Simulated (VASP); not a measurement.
# SrC2 (I4/mmm) in VASP: single point with PBEsol

Aim: the single point of SrC2 with PBEsol.

Everything below comes from runs of VASP 6.6.1. Logs are shortened: lines on timing, memory, paths and dates and some standing lists are left out, and cuts for length are marked.

## Step 1: The cell of the first run

It takes space group I4/mmm (No. 139, tetragonal). Conventional cell: a = 4.106 Å, b = 4.106 Å, c = 6.792 Å, α = 90.00°, β = 90.00°, γ = 90.00°. Within 3.6 Å of Sr (site symmetry 4/mmm) lie 10 C at 2.77 to 2.97 Å. C (site symmetry 4mm) has 1 C at 1.26 Å within 1.7 Å.

## Step 2: Single point, PBEsol

Contents of INCAR:

```
SYSTEM = SrC2
PREC = Accurate
ENCUT = 1300
EDIFF = 1E-6
ISMEAR = 0
SIGMA = 0.05
LREAL = .FALSE.
LASPH = .TRUE.
NELM = 120
ALGO = Normal
ISIF = 2
LWAVE = .FALSE.
LCHARG = .FALSE.
GGA = PS
NBANDS = 16
GGA_COMPAT = .FALSE.
```

Contents of KPOINTS:

```
regular mesh
0
G
  12 12 12
  0 0 0
```

Contents of POSCAR:

```
SrC2
1.0
   -2.0531684917      2.0531684917      3.3961266980
    2.0531684917     -2.0531684917      3.3961266980
    2.0531684917      2.0531684917     -3.3961266980
Sr C
1 2
Direct
    0.0000000000      0.0000000000      0.0000000000
    0.4071222662      0.4071222662      0.0000000000
    0.5928777338      0.5928777338      0.0000000000
```

Potentials or basis: VASP PAW PBE potentials, release 64 (Sr_sv, C_h).

Launch:

```bash
> cat potpaw_PBE.64/Sr_sv/POTCAR potpaw_PBE.64/C_h/POTCAR > POTCAR
> mpirun -np 1 vasp_std > vasp.out
```

OUTCAR:

```text
SYSTEM = SrC2
   PREC = Accurate
   ENCUT = 1300
   EDIFF = 1E-6
   ISMEAR = 0
   LREAL = .FALSE.
   LASPH = .TRUE.
   NELM = 120
   ISIF = 2
   GGA = PS

 ion  position               nearest neighbor table
   1  0.000  0.000  0.000-   2 2.77   3 2.77   3 2.97   2 2.97   3 2.97   3 2.97   3 2.97   2 2.97
                             2 2.97   2 2.97
   2  0.407  0.407  0.000-   3 1.26   1 2.77   1 2.97   1 2.97   1 2.97   1 2.97
   3  0.593  0.593  0.000-   2 1.26   1 2.77   1 2.97   1 2.97   1 2.97   1 2.97

  LATTYP: Found a body centered tetragonal cell.
 ALAT       =     4.1063369834
 C/A-ratio  =     1.6540905979

  Lattice vectors:

 A1 = (  -2.0531684917,   2.0531684917,   3.3961266980)
 A2 = (   2.0531684917,  -2.0531684917,   3.3961266980)
 A3 = (   2.0531684917,   2.0531684917,  -3.3961266980)

Analysis of symmetry for initial positions (statically):
=====================================================================
 Subroutine PRICEL returns:
 Original cell was already a primitive cell.

 Routine SETGRP: Setting up the symmetry group for a
 body centered tetragonal supercell.

 Subroutine GETGRP returns: Found 16 space group operations
 (whereof 16 operations were pure point group operations)
 out of a pool of 16 trial point group operations.

The static configuration has the point symmetry D_4h.

Analysis of symmetry for dynamics (positions and initial velocities):
=====================================================================
 Subroutine PRICEL returns:
 Original cell was already a primitive cell.

 Routine SETGRP: Setting up the symmetry group for a
 body centered tetragonal supercell.

 Subroutine GETGRP returns: Found 16 space group operations
 (whereof 16 operations were pure point group operations)
 out of a pool of 16 trial point group operations.

The dynamic configuration has the point symmetry D_4h.

 Subroutine INISYM returns: Found 16 space group operations
 (whereof 16 operations are pure point group operations),
 and found     1 'primitive' translations

----------------------------------------------------------------------------------------

                                     Primitive cell

  volume of cell :      57.2655

  direct lattice vectors                    reciprocal lattice vectors
    -2.053168492  2.053168492  3.396126698     0.000000000  0.243526044  0.147226545
     2.053168492 -2.053168492  3.396126698     0.243526044  0.000000000  0.147226545
     2.053168492  2.053168492 -3.396126698     0.243526044  0.243526044  0.000000000

  length of vectors
     4.468185119  4.468185119  4.468185119     0.284570887  0.284570887  0.344397834

  position of ions in fractional coordinates (direct lattice)
     0.000000000  0.000000000  0.000000000
     0.407122266  0.407122266  0.000000000
     0.592877734  0.592877734  0.000000000

  ion indices of the primitive-cell ions
   primitive index   ion index
                 1           1
                 2           2
                 3           3

----------------------------------------------------------------------------------------

 KPOINTS: regular mesh

Automatic generation of k-mesh.
 Grid dimensions read from file:
 generate k-points for:   12   12   12

 Generating k-lattice:

  Cartesian coordinates                     Fractional coordinates (reciprocal lattice)
     0.000000000  0.020293837  0.012268879     0.083333333  0.000000000  0.000000000
     0.020293837  0.000000000  0.012268879     0.000000000  0.083333333  0.000000000
     0.020293837  0.020293837  0.000000000     0.000000000  0.000000000  0.083333333

  Length of vectors
     0.023714241  0.023714241  0.028699819

  Shift w.r.t. Gamma in fractional coordinates (k-lattice)
     0.000000000  0.000000000  0.000000000

 Subroutine IBZKPT returns following result:
 ===========================================

 Found    163 irreducible k-points:

 Following reciprocal coordinates:
            Coordinates               Weight
  0.000000  0.000000  0.000000      1.000000
  0.083333 -0.000000  0.000000      8.000000
  0.166667  0.000000  0.000000      8.000000
  0.250000  0.000000  0.000000      8.000000
  0.333333  0.000000  0.000000      8.000000
  0.416667 -0.000000  0.000000      8.000000
[... 16 lines left out ...]
  0.500000  0.166667  0.000000     16.000000
 -0.416667  0.166667 -0.000000     16.000000
 [... further k-points ...]
   k-points           NKPTS =    163   k-points in BZ     NKDIM =    163   number of bands    NBANDS=     16
   number of dos      NEDOS =    301   number of ions     NIONS =      3
   total plane-waves  NPLWV = 157464
   dimension x,y,z NGX =    54 NGY =   54 NGZ =   54
   dimension x,y,z NGXF=   108 NGYF=  108 NGZF=  108
   ions per type =               1   2
   NGX,Y,Z   is equivalent  to a cutoff of  20.09, 20.09, 20.09 a.u.
   NGXF,Y,Z  is equivalent  to a cutoff of  40.18, 40.18, 40.18 a.u.
 SYSTEM =  SrC2
   PREC   = accura    normal or accurate (medium, high low for compatibility)
   ISTART =      0    job   : 0-new  1-cont  2-samecut
   ICHARG =      2    charge: 1-file 2-atom 10-const
   ISPIN  =      1    spin polarized calculation?
   LNONCOLLINEAR =      F non collinear calculations
   LSORBIT =      F    spin-orbit coupling
   LASPH  =      T    aspherical Exc in radial PAW
   ENCUT  = 1300.0 eV  95.55 Ry    9.77 a.u.  13.14 13.14 13.14*2*pi/ulx,y,z
   NELM   =    120;   NELMIN=  2; NELMDL= -5     # of ELM steps
   EDIFF  = 0.1E-05   stopping-criterion for ELM
   LREAL  =      F    real-space projection
   EDIFFG = 0.1E-04   stopping-criterion for IOM
   NSW    =      0    number of steps for IOM
   IBRION =     -1    ionic relax: 0-MD 1-quasi-New 2-CG
   NFREE  =      0    steps in history (QN), initial steepest desc. (CG)
   ISIF   =      2    stress and relaxation
   ISYM   =      2    0-nonsym 1-usesym 2-fastsym
   POTIM  = 0.5000    time-step for ionic-motion
   TEBEG  =    0.0;   TEEND  =   0.0 temperature during run
   PSTRESS=    0.0 pullay stress
   NELECT =      18.0000    total number of electrons
   NUPDOWN=      -1.0000    fix difference up-down
   EMIN   =  10.00;   EMAX   =-10.00  energy-range for DOS
   EFERMI =   0.00;   METHOD = LEGACY
   ISMEAR =     0;   SIGMA  =   0.05  broadening in eV -4-tet -1-fermi 0-gaus
   EFERMI_NEDOS =   21; number of points for ismear=-14 and -15
   IALGO  =     38    algorithm
   IMIX   =      4    mixing-type and parameters
     AMIX     =   0.40;   BMIX     =  1.00
     AMIX_MAG =   1.60;   BMIX_MAG =  1.00
  volume/ion in A,a.u.               =      19.09       128.82
  Fermi-wavevector in a.u.,A,eV,Ry     =   1.113101  2.103456 16.857540  1.238994
  Thomas-Fermi vector in A             =   2.249682
   LORBIT       =      0    0 simple, 1 ext, 2 COOP (PROOUT), +10 PAW based schemes
   GGA     = PS    functional components
   LHFCALC =     F    Hartree Fock is set to
   AEXX    =    0.0000 exact exchange contribution
   IVDW    =     0    specifies the selected vdW correction
   LEPSILON=     F    determine dielectric tensor
   LRPA    =     F    only Hartree local field effects (RPA)
 non-spin polarized calculation
 Gauss-broadening in eV      SIGMA  =   0.05
  energy-cutoff  :     1300.00
  volume of cell :       57.27
 maximum number of plane-waves:      6128
 NGX is ok and might be reduce to    54
   NGX = 27   NGY = 27   NGZ = 27

 number of electron      18.0000000 magnetization

 Free energy of the ion-electron system (eV)
  ---------------------------------------------------
  ext. energy  EPLUGINS =         0.00000000
  ---------------------------------------------------
  free energy    TOTEN  =       -20.84974406 eV

  energy without entropy =      -20.84974406  energy(sigma->0) =      -20.84974406

 E-fermi :   1.1105     XC(G=0):  -9.1720

 val. band max:        0.8273982371   @ k =  -0.4167  -0.4167   0.4167
 cond. band min:       2.3625324391   @ k =   0.5000   0.5000   0.0000
 fundamental gap:      1.5351342021
 Fermi energy:         1.1104949371

 k-point     1 :       0.0000    0.0000    0.0000
  band No.  band energies     occupation
      1     -32.3113      2.00000
      2     -14.3187      2.00000
      3     -14.3187      2.00000
      4     -14.2099      2.00000
      5     -11.5220      2.00000
      6      -1.5050      2.00000
[... 8 lines left out ...]
     15      10.3513      0.00000
     16      10.7218      0.00000

 k-point     2 :       0.0833   -0.0000    0.0000
  band No.  band energies     occupation
      1     -32.3102      2.00000
      2     -14.3482      2.00000
      3     -14.3181      2.00000
      4     -14.2162      2.00000
      5     -11.4814      2.00000
      6      -1.8077      2.00000
[... 8 lines left out ...]
     15      10.2887      0.00000
     16      10.8514      0.00000

 k-point     3 :       0.1667    0.0000    0.0000
  band No.  band energies     occupation
      1     -32.3073      2.00000
      2     -14.4291      2.00000
      3     -14.3165      2.00000
      4     -14.2292      2.00000
      5     -11.3743      2.00000
      6      -2.1587      2.00000
[... 8 lines left out ...]
     15      10.0816      0.00000
     16      10.3743      0.00000

 k-point     4 :       0.2500    0.0000    0.0000
  band No.  band energies     occupation
      1     -32.3032      2.00000
      2     -14.5346      2.00000
      3     -14.3143      2.00000
      4     -14.2436      2.00000
      5     -11.2356      2.00000
      6      -2.4725      2.00000
[... 8 lines left out ...]
     15       9.4789      0.00000
     16       9.9844      0.00000
[... 324 lines left out ...]
 k-point    22 :       0.4167    0.1667    0.0000
  band No.  band energies     occupation
      1     -32.2931      2.00000
      2     -14.6600      2.00000
      3     -14.3682      2.00000
      4     -14.2779      2.00000
      5     -11.0715      2.00000
      6      -2.8137      2.00000
[... 8 lines left out ...]
     15       9.0743      0.00000
     16       9.5548      0.00000

 k-point    23 :       0.5000    0.1667    0.0000
  band No.  band energies     occupation
      1     -32.2928      2.00000
      2     -14.6725      2.00000
      3     -14.3606      2.00000
      4     -14.2754      2.00000
      5     -11.0678      2.00000
      6      -2.7110      2.00000
[... 8 lines left out ...]
     15       9.4612      0.00000
     16       9.7204      0.00000

 k-point    24 :      -0.4167    0.1667   -0.0000
  band No.  band energies     occupation
      1     -32.2945      2.00000
      2     -14.6467      2.00000
      3     -14.3582      2.00000
      4     -14.2651      2.00000
      5     -11.1008      2.00000
      6      -2.5268      2.00000
[... 8 lines left out ...]
     15       9.8981      0.00000
     16      10.1404      0.00000

 [... further k-points ...]

------------------------ aborting loop because EDIFF is reached ----------------------------------------

  FORCE on cell =-STRESS in cart. coord.  units (eV):
  Direction    XX          YY          ZZ          XY          YZ          ZX
  --------------------------------------------------------------------------------------
  -------------------------------------------------------------------------------------
  Total       -0.5418463     -0.5418463     -0.5094881      0.0000000      0.0000000      0.0000000
  in kB      -15.1598059    -15.1598059    -14.2544862      0.0000000      0.0000000      0.0000000
  external PRESSURE =     -14.8580327 kB  Pullay stress =       0.0000000 kB

 VOLUME and BASIS-vectors are now :
 -----------------------------------------------------------------------------
  energy-cutoff  :     1300.00
  volume of cell :       57.27
      direct lattice vectors                 reciprocal lattice vectors
    -2.053168492  2.053168492  3.396126698     0.000000000  0.243526044  0.147226545
     2.053168492 -2.053168492  3.396126698     0.243526044  0.000000000  0.147226545
     2.053168492  2.053168492 -3.396126698     0.243526044  0.243526044  0.000000000

 POSITION                                       TOTAL-FORCE (eV/Angst)
 -----------------------------------------------------------------------------------
      0.00000      0.00000      0.00000        -0.000000     -0.000000      0.000000
      0.00000      0.00000      2.76528        -0.000000     -0.000000     -0.013446
      0.00000      0.00000      4.02698         0.000000      0.000000      0.013446
 -----------------------------------------------------------------------------------
    total drift:                                0.000000     -0.000000      0.000000

  FREE ENERGIE OF THE ION-ELECTRON SYSTEM (eV)
  ---------------------------------------------------
  free  energy   TOTEN  =       -20.8497440600 eV

  energy  without entropy=      -20.8497440600  energy(sigma->0) =      -20.84974406
```

Wall time 11 min (1 thread of Intel Xeon Platinum 8259CL at 2.50GHz (Skylake/Cascade Lake), shared host); peak memory 0.83 GiB.

What came out:

- Free energy: -20.8497 eV
- Pressure: -1.5 GPa
- Largest force: 0.013 eV/Å
- Band gap on the k mesh: 1.54 eV (least direct gap 2.34 eV)

Forces on the atoms (eV/Å):
```
Sr   0.000  0.000  0.000
C    0.000  0.000 -0.013
C    0.000  0.000  0.013
```

Caveat: the PAW data sets were made with another functional, which shifts forces and pressure a little. A k mesh can miss the band edges.
